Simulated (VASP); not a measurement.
ZrO₂ (fluorite), at 0.96 of the tabulated volume:

```xyz
3
Lattice="0.0000 2.5106 2.5106 2.5106 0.0000 2.5106 2.5106 2.5106 0.0000" Properties=species:S:1:pos:R:3 pbc="T T T"
Zr     0.0000     0.0000     0.0000
O      1.2553     1.2553     1.2553
O      3.7659     3.7659     3.7659
```

The highest filled band near X, direction along the valley's axis, from mBJ (TB09) with spin-orbit coupling in VASP (PAW); its two spin partners are averaged. The gap over the points computed is 4.60 eV, and the next band on that side lies 1.51 eV away at the edge.

Run with 520 eV cut-off, 9×9×9 Γ-centred mesh, Gaussian smearing of 0.050 eV, potentials Zr_sv O.

| distance from the edge in k (1/Å) | distance in energy (meV) |
|---|---|
| 0.018 | 4.3 |
| 0.025 | 8.2 |
| 0.035 | 16.1 |
| 0.050 | 32.7 |
| 0.070 | 63.6 |

### Question
Fit a parabola, E = ħ²k²/2m* (ħ²/2m0 = 3.810 eV Å²), and predict the row at 0.095 1/Å.

### Answer
The hole mass is m* = 0.293 m0, and so 117.4 meV. The run gave 116.1 meV, -1.3 meV from the fit, since the band is slightly flatter than a parabola away from the edge.

Left out are points under 3 meV from the edge, since the levels carry 0.1 meV, and points farther than half the way to the next band.

The compound is ZrO2 in the fluorite structure, the high-temperature cubic form, which is unstable at 0 K; the monoclinic form is the stable one. The cell was not relaxed at this level.
